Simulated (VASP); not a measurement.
# KCuCl2 (P-4m2) in VASP: further runs

One crystal, KCuCl2, is run at these levels: BLYP; tasks: single point.

All numbers are computed with VASP 6.6.1; they aren't measurements. Logs are shortened: lines on timing, memory, paths and dates and some standing lists are left out, and cuts for length are marked.

**1. The structure**

Symmetry: P-4m2, No. 115, tetragonal system. The conventional cell has a = 4.174 Å, b = 4.174 Å, c = 6.242 Å, α = 90.00°, β = 90.00°, γ = 90.00°. Around K (site symmetry -4m2) lie 4 Cl at 2.94 Å. Cu (site symmetry -4m2) has 4 Cl at 2.34 Å as nearest neighbours. Around Cl (site symmetry 2mm) lie 2 Cu at 2.34 Å.

The cell was built by a generator and needn't be a form met in nature.

**2. Single point, BLYP**

The input, INCAR:

```
SYSTEM = KCuCl2
AGGAC = 1.0
AGGAX = 1.0
ALDAC = 0.0
ALDAX = 1.0
ALGO = Normal
EDIFF = 1E-6
ENCUT = 520
GGA = B5
ISIF = 2
ISMEAR = 0
LASPH = .True.
LCHARG = .False.
LREAL = .False.
LWAVE = .False.
NBANDS = 25
NELM = 100
PREC = Accurate
SIGMA = 0.01
```

The input, KPOINTS:

```
k-points
0
Gamma
  6 6 6
  0 0 0
```

The input, POSCAR:

```
KCuCl2
1.0
    4.1743593572      0.0000000000      0.0000000000
    0.0000000000      4.1743593572      0.0000000000
    0.0000000000      0.0000000000      6.2416926783
K Cu Cl
1 1 2
Direct
    0.0000000000      0.0000000000      0.0000000000
    0.5000000000      0.5000000000      0.5000000000
    0.0000000000      0.5000000000      0.3317802322
    0.5000000000      0.0000000000      0.6682197678
```

Potentials or basis: VASP PAW PBE potentials, release 64 (K_sv, Cu, Cl).

Run with:

```console
cat potpaw_PBE.64/K_sv/POTCAR potpaw_PBE.64/Cu/POTCAR potpaw_PBE.64/Cl/POTCAR > POTCAR
mpirun -np 1 vasp_std > vasp.out
```

OUTCAR:

```text
SYSTEM = KCuCl2
   EDIFF = 1E-6
   ENCUT = 520
   GGA = B5
   ISIF = 2
   ISMEAR = 0
   LASPH = .True.
   LREAL = .False.
   NELM = 100
   PREC = Accurate

 ion  position               nearest neighbor table
   1  0.000  0.000  0.000-   3 2.94   4 2.94   3 2.94   4 2.94
   2  0.500  0.500  0.500-   3 2.34   4 2.34   4 2.34   3 2.34
   3  0.000  0.500  0.332-   2 2.34   2 2.34   1 2.94   1 2.94
   4  0.500  0.000  0.668-   2 2.34   2 2.34   1 2.94   1 2.94

  LATTYP: Found a simple tetragonal cell.
 ALAT       =     4.1743593572
 C/A-ratio  =     1.4952456519

  Lattice vectors:

 A1 = (   4.1743593572,   0.0000000000,   0.0000000000)
 A2 = (   0.0000000000,   4.1743593572,   0.0000000000)
 A3 = (   0.0000000000,   0.0000000000,   6.2416926783)

Analysis of symmetry for initial positions (statically):
=====================================================================
 Subroutine PRICEL returns:
 Original cell was already a primitive cell.

 Routine SETGRP: Setting up the symmetry group for a
 simple tetragonal supercell.

 Subroutine GETGRP returns: Found  8 space group operations
 (whereof  8 operations were pure point group operations)
 out of a pool of 16 trial point group operations.

The static configuration has the point symmetry D_2d.

Analysis of symmetry for dynamics (positions and initial velocities):
=====================================================================
 Subroutine PRICEL returns:
 Original cell was already a primitive cell.

 Routine SETGRP: Setting up the symmetry group for a
 simple tetragonal supercell.

 Subroutine GETGRP returns: Found  8 space group operations
 (whereof  8 operations were pure point group operations)
 out of a pool of 16 trial point group operations.

The dynamic configuration has the point symmetry D_2d.

 Subroutine INISYM returns: Found  8 space group operations
 (whereof  8 operations are pure point group operations),
 and found     1 'primitive' translations

----------------------------------------------------------------------------------------

                                     Primitive cell

  volume of cell :     108.7632

  direct lattice vectors                    reciprocal lattice vectors
     4.174359357  0.000000000  0.000000000     0.239557718  0.000000000  0.000000000
     0.000000000  4.174359357  0.000000000     0.000000000  0.239557718  0.000000000
     0.000000000  0.000000000  6.241692678     0.000000000  0.000000000  0.160212950

  length of vectors
     4.174359357  4.174359357  6.241692678     0.239557718  0.239557718  0.160212950

  position of ions in fractional coordinates (direct lattice)
     0.000000000  0.000000000  0.000000000
     0.500000000  0.500000000  0.500000000
     0.000000000  0.500000000  0.331780232
     0.500000000  0.000000000  0.668219768

  ion indices of the primitive-cell ions
   primitive index   ion index
                 1           1
                 2           2
                 3           3
                 4           4

----------------------------------------------------------------------------------------

 KPOINTS: k-points

Automatic generation of k-mesh.
 Grid dimensions read from file:
 generate k-points for:    6    6    6

 Generating k-lattice:

  Cartesian coordinates                     Fractional coordinates (reciprocal lattice)
     0.039926286  0.000000000  0.000000000     0.166666667  0.000000000  0.000000000
     0.000000000  0.039926286  0.000000000     0.000000000  0.166666667  0.000000000
     0.000000000  0.000000000  0.026702158     0.000000000  0.000000000  0.166666667

  Length of vectors
     0.039926286  0.039926286  0.026702158

  Shift w.r.t. Gamma in fractional coordinates (k-lattice)
     0.000000000  0.000000000  0.000000000

 Subroutine IBZKPT returns following result:
 ===========================================

 Found     40 irreducible k-points:

 Following reciprocal coordinates:
            Coordinates               Weight
  0.000000  0.000000  0.000000      1.000000
  0.166667  0.000000  0.000000      4.000000
  0.333333  0.000000  0.000000      4.000000
  0.500000  0.000000  0.000000      2.000000
  0.166667  0.166667  0.000000      4.000000
  0.333333  0.166667  0.000000      8.000000
[... 16 lines left out ...]
  0.333333  0.000000  0.333333      8.000000
  0.500000  0.000000  0.333333      4.000000
 [... further k-points ...]
   k-points           NKPTS =     40   k-points in BZ     NKDIM =     40   number of bands    NBANDS=     25
   number of dos      NEDOS =    301   number of ions     NIONS =      4
   total plane-waves  NPLWV =  49152
   dimension x,y,z NGX =    32 NGY =   32 NGZ =   48
   dimension x,y,z NGXF=    64 NGYF=   64 NGZF=   96
   ions per type =               1   1   2
   NGX,Y,Z   is equivalent  to a cutoff of  12.74, 12.74, 12.78 a.u.
   NGXF,Y,Z  is equivalent  to a cutoff of  25.49, 25.49, 25.57 a.u.
 SYSTEM =  KCuCl2
   PREC   = accura    normal or accurate (medium, high low for compatibility)
   ISTART =      0    job   : 0-new  1-cont  2-samecut
   ICHARG =      2    charge: 1-file 2-atom 10-const
   ISPIN  =      1    spin polarized calculation?
   LNONCOLLINEAR =      F non collinear calculations
   LSORBIT =      F    spin-orbit coupling
   LASPH  =      T    aspherical Exc in radial PAW
   ENCUT  =  520.0 eV  38.22 Ry    6.18 a.u.   7.76  7.76 11.61*2*pi/ulx,y,z
   NELM   =    100;   NELMIN=  2; NELMDL= -5     # of ELM steps
   EDIFF  = 0.1E-05   stopping-criterion for ELM
   LREAL  =      F    real-space projection
   EDIFFG = 0.1E-04   stopping-criterion for IOM
   NSW    =      0    number of steps for IOM
   IBRION =     -1    ionic relax: 0-MD 1-quasi-New 2-CG
   NFREE  =      0    steps in history (QN), initial steepest desc. (CG)
   ISIF   =      2    stress and relaxation
   ISYM   =      2    0-nonsym 1-usesym 2-fastsym
   POTIM  = 0.5000    time-step for ionic-motion
   TEBEG  =    0.0;   TEEND  =   0.0 temperature during run
   PSTRESS=    0.0 pullay stress
   NELECT =      34.0000    total number of electrons
   NUPDOWN=      -1.0000    fix difference up-down
   EMIN   =  10.00;   EMAX   =-10.00  energy-range for DOS
   EFERMI =   0.00;   METHOD = LEGACY
   ISMEAR =     0;   SIGMA  =   0.01  broadening in eV -4-tet -1-fermi 0-gaus
   EFERMI_NEDOS =   21; number of points for ismear=-14 and -15
   IALGO  =     38    algorithm
   IMIX   =      4    mixing-type and parameters
     AMIX     =   0.40;   BMIX     =  1.00
     AMIX_MAG =   1.60;   BMIX_MAG =  1.00
  volume/ion in A,a.u.               =      27.19       183.49
  Fermi-wavevector in a.u.,A,eV,Ry     =   1.111068  2.099613 16.795998  1.234471
  Thomas-Fermi vector in A             =   2.247626
   LORBIT       =      0    0 simple, 1 ext, 2 COOP (PROOUT), +10 PAW based schemes
   GGA     = B5    functional components
   LHFCALC =     F    Hartree Fock is set to
   AEXX    =    0.0000 exact exchange contribution
   IVDW    =     0    specifies the selected vdW correction
   LEPSILON=     F    determine dielectric tensor
   LRPA    =     F    only Hartree local field effects (RPA)
 non-spin polarized calculation
 Gauss-broadening in eV      SIGMA  =   0.01
  energy-cutoff  :      520.00
  volume of cell :      108.76
 maximum number of plane-waves:      2952
 NGX is ok and might be reduce to    32
   NGX = 15   NGY = 15   NGZ = 23

 number of electron      34.0000005 magnetization

 Free energy of the ion-electron system (eV)
  ---------------------------------------------------
  ext. energy  EPLUGINS =         0.00000000
  ---------------------------------------------------
  free energy    TOTEN  =       -11.60718115 eV

  energy without entropy =      -11.60718115  energy(sigma->0) =      -11.60718115

 E-fermi :   1.9837     XC(G=0):  -7.5586

 val. band max:        1.8910631436   @ k =   0.1667   0.0000   0.0000
 cond. band min:       3.2887454559   @ k =   0.0000   0.0000   0.0000
 fundamental gap:      1.3976823123
 Fermi energy:         1.9836973836

 k-point     1 :       0.0000    0.0000    0.0000
  band No.  band energies     occupation
      1     -28.2619      2.00000
      2     -13.7460      2.00000
      3     -13.4791      2.00000
      4     -11.8536      2.00000
      5     -11.8536      2.00000
      6     -11.5586      2.00000
[... 17 lines left out ...]
     24       9.5129      0.00000
     25       9.7375      0.00000

 k-point     2 :       0.1667    0.0000    0.0000
  band No.  band energies     occupation
      1     -28.2600      2.00000
      2     -13.7122      2.00000
      3     -13.4784      2.00000
      4     -11.8647      2.00000
      5     -11.8507      2.00000
      6     -11.5795      2.00000
[... 17 lines left out ...]
     24       9.4936      0.00000
     25       9.4981      0.00000

 k-point     3 :       0.3333    0.0000    0.0000
  band No.  band energies     occupation
      1     -28.2561      2.00000
      2     -13.6365      2.00000
      3     -13.4858      2.00000
      4     -11.8628      2.00000
      5     -11.8447      2.00000
      6     -11.6427      2.00000
[... 17 lines left out ...]
     24       9.2542      0.00000
     25       9.7201      0.00000

 k-point     4 :       0.5000    0.0000    0.0000
  band No.  band energies     occupation
      1     -28.2541      2.00000
      2     -13.5881      2.00000
      3     -13.5006      2.00000
      4     -11.8418      2.00000
      5     -11.8391      2.00000
      6     -11.6956      2.00000
[... 17 lines left out ...]
     24       9.4038      0.00000
     25       9.5614      0.00000
[... 477 lines left out ...]
 k-point    22 :       0.1667    0.0000    0.3333
  band No.  band energies     occupation
      1     -28.2600      2.00000
      2     -13.8185      2.00000
      3     -13.3476      2.00000
      4     -11.8614      2.00000
      5     -11.8504      2.00000
      6     -11.6061      2.00000
[... 17 lines left out ...]
     24       9.4294      0.00000
     25       9.4813      0.00000

 k-point    23 :       0.3333    0.0000    0.3333
  band No.  band energies     occupation
      1     -28.2561      2.00000
      2     -13.6965      2.00000
      3     -13.4200      2.00000
      4     -11.8612      2.00000
      5     -11.8445      2.00000
      6     -11.6484      2.00000
[... 17 lines left out ...]
     24       9.4288      0.00000
     25       9.5086      0.00000

 k-point    24 :       0.5000    0.0000    0.3333
  band No.  band energies     occupation
      1     -28.2541      2.00000
      2     -13.5823      2.00000
      3     -13.5096      2.00000
      4     -11.8497      2.00000
      5     -11.8416      2.00000
      6     -11.6801      2.00000
[... 17 lines left out ...]
     24       9.3650      0.00000
     25       9.4065      0.00000

 [... further k-points ...]

------------------------ aborting loop because EDIFF is reached ----------------------------------------

  FORCE on cell =-STRESS in cart. coord.  units (eV):
  Direction    XX          YY          ZZ          XY          YZ          ZX
  --------------------------------------------------------------------------------------
  -------------------------------------------------------------------------------------
  Total        2.7705222      2.7705222      2.1647364      0.0000000      0.0000000      0.0000000
  in kB       40.8122154     40.8122154     31.8884605      0.0000000      0.0000000      0.0000000
  external PRESSURE =      37.8376304 kB  Pullay stress =       0.0000000 kB

 VOLUME and BASIS-vectors are now :
 -----------------------------------------------------------------------------
  energy-cutoff  :      520.00
  volume of cell :      108.76
      direct lattice vectors                 reciprocal lattice vectors
     4.174359357  0.000000000  0.000000000     0.239557718  0.000000000  0.000000000
     0.000000000  4.174359357  0.000000000     0.000000000  0.239557718  0.000000000
     0.000000000  0.000000000  6.241692678     0.000000000  0.000000000  0.160212950

 POSITION                                       TOTAL-FORCE (eV/Angst)
 -----------------------------------------------------------------------------------
      0.00000      0.00000      0.00000        -0.000000      0.000000     -0.000000
      2.08718      2.08718      3.12085        -0.000000     -0.000000     -0.000000
      0.00000      2.08718      2.07087        -0.000000      0.000000     -0.361639
      2.08718      0.00000      4.17082         0.000000      0.000000      0.361639
 -----------------------------------------------------------------------------------
    total drift:                                0.000000      0.000000     -0.000000

  FREE ENERGIE OF THE ION-ELECTRON SYSTEM (eV)
  ---------------------------------------------------
  free  energy   TOTEN  =       -11.6071811479 eV

  energy  without entropy=      -11.6071811479  energy(sigma->0) =      -11.60718115
```

Wall time 46 s (1 thread of Intel Xeon 6975P-C (Granite Rapids), shared host); peak memory 0.27 GiB.

What came out:

```
Free energy            : -11.6072 eV
Pressure               : 3.8 GPa
Largest force          : 0.362 eV/Å
Band gap on the k mesh : 1.40 eV, indirect (least direct gap 1.43 eV)
```

Forces on the atoms (eV/Å):
```
K    0.000  0.000  0.000
Cu   0.000  0.000  0.000
Cl   0.000  0.000 -0.362
Cl   0.000  0.000  0.362
```

Stress tensor (GPa, compression positive):
```
4.08 0.00 0.00
0.00 4.08 0.00
0.00 0.00 3.19
```

Levels at points of the mesh, in eV from the valence-band top:
| k point | band 13 | band 14 | band 15 | band 16 | band 17 | band 18 | band 19 | band 20 | band 21 | band 22 |
| --- | --- | --- | --- | --- | --- | --- | --- | --- | --- | --- |
| (0.00, 0.00, 0.00) | -1.02 | -0.86 | -0.13 | -0.13 | -0.03 | 1.40 | 3.40 | 5.19 | 5.23 | 7.12 |
| (0.50, 0.00, 0.00) | -1.10 | -0.87 | -0.67 | -0.36 | -0.08 | 3.64 | 4.31 | 4.58 | 6.38 | 6.69 |
| (0.50, 0.50, 0.00) | -1.13 | -1.09 | -1.09 | -0.50 | -0.47 | 4.00 | 4.49 | 4.49 | 6.68 | 8.09 |
| (0.00, 0.00, 0.50) | -1.02 | -0.89 | -0.14 | -0.11 | -0.11 | 2.81 | 3.00 | 4.81 | 5.55 | 6.56 |
| (0.50, 0.00, 0.50) | -1.08 | -0.87 | -0.65 | -0.35 | -0.06 | 3.09 | 4.84 | 5.28 | 5.96 | 5.97 |
| (0.50, 0.50, 0.50) | -1.10 | -1.10 | -1.10 | -0.57 | -0.45 | 4.46 | 4.67 | 4.67 | 6.33 | 7.82 |

Caveat: the PAW data sets were made with another functional, which shifts forces and pressure a little. A k mesh can miss the band edges.

**3. Single point, BLYP**

The input, INCAR:

```
PREC = Accurate ; ENCUT = 520
EDIFF = 1E-7 ; ISMEAR = 0
SIGMA = 0.01 ; LREAL = False
LASPH = True ; NELM = 60
ALGO = Normal ; ISIF = 2
LWAVE = False ; LCHARG = True
GGA = B5 ; ALDAX = 1.0
AGGAX = 1.0 ; AGGAC = 1.0
ALDAC = 0.0 ; LELF = True
LVHAR = True ; NBANDS = 25
```

The input, KPOINTS:

```
Automatic mesh
0
Gamma
  6 6 6
```

POSCAR is that of step 2.

Potentials or basis: VASP PAW PBE potentials, release 64 (K_sv, Cu, Cl).

Run with:

```console
cat potpaw_PBE.64/K_sv/POTCAR potpaw_PBE.64/Cu/POTCAR potpaw_PBE.64/Cl/POTCAR > POTCAR
mpirun -np 1 vasp_std > vasp.out
```

It took 53 s on 1 thread of Intel Xeon 6975P-C (Granite Rapids), shared host; peak memory 0.27 GiB.

It converged, with:

* Free energy: -11.6072 eV
* Pressure: 3.8 GPa
* Largest force: 0.362 eV/Å
* Band gap on the k mesh: 1.40 eV, indirect (least direct gap 1.43 eV)

Forces in eV/Å, atoms in the order of the input:
```
K    0.000  0.000  0.000
Cu   0.000  0.000  0.000
Cl   0.000  0.000 -0.362
Cl   0.000  0.000  0.362
```

Stress tensor (GPa, compression positive):
```
4.10 0.00 0.00
0.00 4.10 0.00
0.00 0.00 3.21
```

Levels at points of the mesh, in eV from the valence-band top:
```tsv
k point	band 15	band 16	band 17	band 18	band 19	band 20
(0.00, 0.00, 0.00)	-0.13	-0.13	-0.03	1.40	3.40	5.19
(0.50, 0.00, 0.00)	-0.67	-0.36	-0.08	3.64	4.31	4.58
(0.50, 0.50, 0.00)	-1.09	-0.50	-0.47	4.00	4.49	4.49
(0.00, 0.00, 0.50)	-0.14	-0.11	-0.11	2.81	3.01	4.81
(0.50, 0.00, 0.50)	-0.65	-0.35	-0.06	3.09	4.84	5.28
(0.50, 0.50, 0.50)	-1.10	-0.57	-0.45	4.46	4.67	4.67
```

Caveat: the PAW data sets were made with another functional, which shifts forces and pressure a little.
